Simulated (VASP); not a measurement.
# Sb2Ru (Pnnm) in VASP: single point with PBEsol

Aim: the single point of Sb2Ru with PBEsol.

All numbers are computed with VASP 6.6.1; they aren't measurements. Logs are shortened: lines on timing, memory, paths and dates and some standing lists are left out, and cuts for length are marked.

### Step 1. The cell of the first run

It takes space group Pnnm (No. 58, orthorhombic). The conventional cell has a = 5.773 Å, b = 6.442 Å, c = 3.017 Å, α = 90.00°, β = 90.00°, γ = 90.00°. Ru (site symmetry 2/m) has 6 Sb at 2.52 to 2.56 Å and 2 Ru at 3.02 Å within 3.3 Å. Within 3.3 Å of Sb (site symmetry m) lie 3 Ru at 2.52 to 2.56 Å and 3 Sb at 2.76 to 3.02 Å.

### Step 2. Single point, PBEsol

INCAR

```
SYSTEM = Sb2Ru
  PREC = Accurate
  ENCUT = 500
  EDIFF = 1E-6
  ISMEAR = -1
  SIGMA = 0.1
  LREAL = .False.
  LASPH = .True.
  NELM = 120
  ALGO = Normal
  ISIF = 2
  LWAVE = .False.
  LCHARG = .False.
  GGA = PS
  NBANDS = 33
  GGA_COMPAT = .False.
```

KPOINTS

```
regular mesh
0
Gamma
  5 4 9
  0 0 0
```

POSCAR

```
Sb2Ru
1.0
    5.7734081975      0.0000000000      0.0000000000
    0.0000000000      6.4418102957      0.0000000000
    0.0000000000      0.0000000000      3.0165240955
Ru Sb
2 4
Direct
    0.0000000000      0.0000000000      0.0000000000
    0.5000000000      0.5000000000      0.5000000000
    0.1781527001      0.3569368627      0.0000000000
    0.8218472999      0.6430631373      0.0000000000
    0.6781527001      0.1430631373      0.5000000000
    0.3218472999      0.8569368627      0.5000000000
```

Potentials or basis: VASP PAW PBE potentials, release 64 (Ru_pv, Sb).

Started as:

```
$ cat potpaw_PBE.64/Ru_pv/POTCAR potpaw_PBE.64/Sb/POTCAR > POTCAR
$ mpirun -np 1 vasp_std > vasp.out
```

OUTCAR:

```text
SYSTEM = Sb2Ru
   PREC = Accurate
   ENCUT = 500
   EDIFF = 1E-6
   ISMEAR = -1
   LREAL = .False.
   LASPH = .True.
   NELM = 120
   ISIF = 2
   GGA = PS

 ion  position               nearest neighbor table
   1  0.000  0.000  0.000-   3 2.52   4 2.52   5 2.56   6 2.56   5 2.56   6 2.56
   2  0.500  0.500  0.500-   5 2.52   6 2.52   3 2.56   4 2.56   3 2.56   4 2.56
   3  0.178  0.357  0.000-   1 2.52   2 2.56   2 2.56   4 2.76   5 3.54   5 3.54   5 3.54   5 3.54
                             6 3.65   6 3.65   6 3.65   6 3.65
   4  0.822  0.643  0.000-   1 2.52   2 2.56   2 2.56   3 2.76   6 3.54   6 3.54   6 3.54   6 3.54
                             5 3.65   5 3.65   5 3.65   5 3.65
   5  0.678  0.143  0.500-   2 2.52   1 2.56   1 2.56   6 2.76   3 3.54   3 3.54   3 3.54   3 3.54
                             4 3.65   4 3.65   4 3.65   4 3.65
   6  0.322  0.857  0.500-   2 2.52   1 2.56   1 2.56   5 2.76   4 3.54   4 3.54   4 3.54   4 3.54
                             3 3.65   3 3.65   3 3.65   3 3.65

  LATTYP: Found a simple orthorhombic cell.
 ALAT       =     3.0165240955
 B/A-ratio  =     1.9139274260
 C/A-ratio  =     2.1355076544

  Lattice vectors:

 A1 = (   0.0000000000,   0.0000000000,   3.0165240955)
 A2 = (   5.7734081975,   0.0000000000,   0.0000000000)
 A3 = (   0.0000000000,   6.4418102957,   0.0000000000)

Analysis of symmetry for initial positions (statically):
=====================================================================
 Subroutine PRICEL returns:
 Original cell was already a primitive cell.

 Routine SETGRP: Setting up the symmetry group for a
 simple orthorhombic supercell.

 Subroutine GETGRP returns: Found  8 space group operations
 (whereof  4 operations were pure point group operations)
 out of a pool of  8 trial point group operations.

The static configuration has the point symmetry C_2h.
 The point group associated with its full space group is D_2h.

Analysis of symmetry for dynamics (positions and initial velocities):
=====================================================================
 Subroutine PRICEL returns:
 Original cell was already a primitive cell.

 Routine SETGRP: Setting up the symmetry group for a
 simple orthorhombic supercell.

 Subroutine GETGRP returns: Found  8 space group operations
 (whereof  4 operations were pure point group operations)
 out of a pool of  8 trial point group operations.

The dynamic configuration has the point symmetry C_2h.
 The point group associated with its full space group is D_2h.
[... 108 lines left out ...]
   LREAL  =      F    real-space projection
   EDIFFG = 0.1E-04   stopping-criterion for IOM
   NSW    =      0    number of steps for IOM
   IBRION =     -1    ionic relax: 0-MD 1-quasi-New 2-CG
   NFREE  =      0    steps in history (QN), initial steepest desc. (CG)
   ISIF   =      2    stress and relaxation
   ISYM   =      2    0-nonsym 1-usesym 2-fastsym
   POTIM  = 0.5000    time-step for ionic-motion
   TEBEG  =    0.0;   TEEND  =   0.0 temperature during run
   PSTRESS=    0.0 pullay stress
   NELECT =      48.0000    total number of electrons
   NUPDOWN=      -1.0000    fix difference up-down
   EMIN   =  10.00;   EMAX   =-10.00  energy-range for DOS
   EFERMI =   0.00;   METHOD = LEGACY
   ISMEAR =    -1;   SIGMA  =   0.10  broadening in eV -4-tet -1-fermi 0-gaus
   EFERMI_NEDOS =   21; number of points for ismear=-14 and -15
   IALGO  =     38    algorithm
   IMIX   =      4    mixing-type and parameters
     AMIX     =   0.40;   BMIX     =  1.00
     AMIX_MAG =   1.60;   BMIX_MAG =  1.00
  volume/ion in A,a.u.               =      18.70       126.18
  Fermi-wavevector in a.u.,A,eV,Ry     =   1.233596  2.331158 20.704786  1.521759
  Thomas-Fermi vector in A             =   2.368320
   LORBIT       =      0    0 simple, 1 ext, 2 COOP (PROOUT), +10 PAW based schemes
   GGA     = PS    functional components
   LHFCALC =     F    Hartree Fock is set to
   AEXX    =    0.0000 exact exchange contribution
   IVDW    =     0    specifies the selected vdW correction
   LEPSILON=     F    determine dielectric tensor
   LRPA    =     F    only Hartree local field effects (RPA)
 non-spin polarized calculation
  energy-cutoff  :      500.00
  volume of cell :      112.19
 maximum number of plane-waves:      2872
 NGX is ok and might be reduce to    42
   NGX = 21   NGY = 23   NGZ = 11

 number of electron      47.9999999 magnetization

 Free energy of the ion-electron system (eV)
  ---------------------------------------------------
  ext. energy  EPLUGINS =         0.00000000
  ---------------------------------------------------
  free energy    TOTEN  =       -39.38786441 eV

  energy without entropy =      -39.36929127  energy(sigma->0) =      -39.37857784

 E-fermi :  11.3796     XC(G=0): -11.9680

 val. band max:       11.1873006577   @ k =   0.4000   0.5000   0.4444
 cond. band min:      11.4342935037   @ k =   0.0000   0.0000   0.3333
 fundamental gap:      0.2469928459
 Fermi energy:        11.3795965886

 k-point     1 :       0.0000    0.0000    0.0000
  band No.  band energies     occupation
      1     -31.0643      2.00000
      2     -31.0608      2.00000
      3     -30.9009      2.00000
      4     -30.8985      2.00000
      5     -30.7983      2.00000
      6     -30.7920      2.00000
[... 853 lines left out ...]
     32      16.5636      0.00000
     33      17.5306      0.00000

 [... further k-points ...]

------------------------ aborting loop because EDIFF is reached ----------------------------------------

  FORCE on cell =-STRESS in cart. coord.  units (eV):
  Direction    XX          YY          ZZ          XY          YZ          ZX
  --------------------------------------------------------------------------------------
  -------------------------------------------------------------------------------------
  Total       13.9932304     13.9119979     14.1098356      0.0000000      0.0000000      0.0000000
  in kB      199.8396102    198.6795154    201.5048673      0.0000000      0.0000000      0.0000000
  external PRESSURE =     200.0079976 kB  Pullay stress =       0.0000000 kB

 VOLUME and BASIS-vectors are now :
 -----------------------------------------------------------------------------
  energy-cutoff  :      500.00
  volume of cell :      112.19
      direct lattice vectors                 reciprocal lattice vectors
     5.773408198  0.000000000  0.000000000     0.173207916  0.000000000  0.000000000
     0.000000000  6.441810296  0.000000000     0.000000000  0.155235866  0.000000000
     0.000000000  0.000000000  3.016524095     0.000000000  0.000000000  0.331507380

 POSITION                                       TOTAL-FORCE (eV/Angst)
 -----------------------------------------------------------------------------------
      0.00000      0.00000      0.00000         0.000000     -0.000000      0.000000
      2.88670      3.22091      1.50826         0.000000     -0.000000      0.000000
      1.02855      2.29932      0.00000         0.045288     -0.050836     -0.000000
      4.74486      4.14249      0.00000        -0.045288      0.050836      0.000000
      3.91525      0.92159      1.50826         0.045288      0.050836     -0.000000
      1.85816      5.52022      1.50826        -0.045288     -0.050836      0.000000
 -----------------------------------------------------------------------------------
    total drift:                               -0.000000     -0.000000     -0.000000

  FREE ENERGIE OF THE ION-ELECTRON SYSTEM (eV)
  ---------------------------------------------------
  free  energy   TOTEN  =       -39.3878644088 eV

  energy  without entropy=      -39.3692912665  energy(sigma->0) =      -39.37857784
```

OSZICAR:

```text
N       E                     dE             d eps       ncg     rms          rms(c)
DAV:   1     0.385776240730E+03    0.38578E+03   -0.22578E+04  3410   0.128E+03
DAV:   2    -0.221616933973E+02   -0.40794E+03   -0.38986E+03  3418   0.331E+02
DAV:   3    -0.400437227001E+02   -0.17882E+02   -0.17288E+02  3655   0.695E+01
DAV:   4    -0.403836408781E+02   -0.33992E+00   -0.33906E+00  3431   0.102E+01
DAV:   5    -0.403925463076E+02   -0.89054E-02   -0.89047E-02  4089   0.175E+00    0.183E+01
DAV:   6    -0.396764112574E+02    0.71614E+00   -0.13040E+00  3226   0.870E+00    0.736E+00
DAV:   7    -0.394919848317E+02    0.18443E+00   -0.61597E-01  3326   0.548E+00    0.499E+00
DAV:   8    -0.393888045790E+02    0.10318E+00   -0.35783E-01  3258   0.491E+00    0.489E-01
DAV:   9    -0.393882765041E+02    0.52807E-03   -0.15411E-02  3341   0.692E-01    0.324E-01
DAV:  10    -0.393878796234E+02    0.39688E-03   -0.15533E-03  3588   0.250E-01    0.985E-02
DAV:  11    -0.393878720856E+02    0.75379E-05   -0.11636E-04  3378   0.665E-02    0.352E-02
DAV:  12    -0.393878647246E+02    0.73610E-05   -0.22381E-05  3363   0.330E-02    0.635E-03
DAV:  13    -0.393878644088E+02    0.31581E-06   -0.30212E-06  2956   0.111E-02
   1 F= -.39387864E+02 E0= -.39378578E+02  d E =-.185731E-01
```

stdout:

```text
POSCAR found type information on POSCAR RuSb
 POSCAR found :  2 types and       6 ions
 scaLAPACK will be used
 -----------------------------------------------------------------------------
|                                                                             |
|                                                                             |
|     You enforced a specific xc type in the INCAR file but a different       |
|     I HOPE YOU KNOW WHAT YOU ARE DOING!                                     |
|                                                                             |
 -----------------------------------------------------------------------------

 LDA part: xc-table for (Slater+PW92), standard interpolation
 POSCAR, INCAR and KPOINTS ok, starting setup
 FFT: planning ... GRIDC
 FFT: planning ... GRID_SOFT
 FFT: planning ... GRID
 WAVECAR not read
 entering main loop
```

Wall time 1.9 min (1 thread of Intel Xeon (Emerald Rapids), shared host); peak memory 0.29 GiB.

Results:

| Item | Value |
| --- | --- |
| Free energy | -39.3879 eV |
| Pressure | 20.0 GPa |
| Largest force | 0.068 eV/Å |
| Band gap on the k mesh | 0.25 eV (least direct gap 0.67 eV) |

Forces on the atoms (eV/Å):
```
Ru   0.000  0.000  0.000
Ru   0.000  0.000  0.000
Sb   0.045 -0.051  0.000
Sb  -0.045  0.051  0.000
Sb   0.045  0.051  0.000
Sb  -0.045 -0.051  0.000
```

Caveat: the cell stands under pressure; the PAW data sets were made with another functional, which shifts forces and pressure a little; spin-orbit coupling is left out, which moves the levels of the heavy elements.
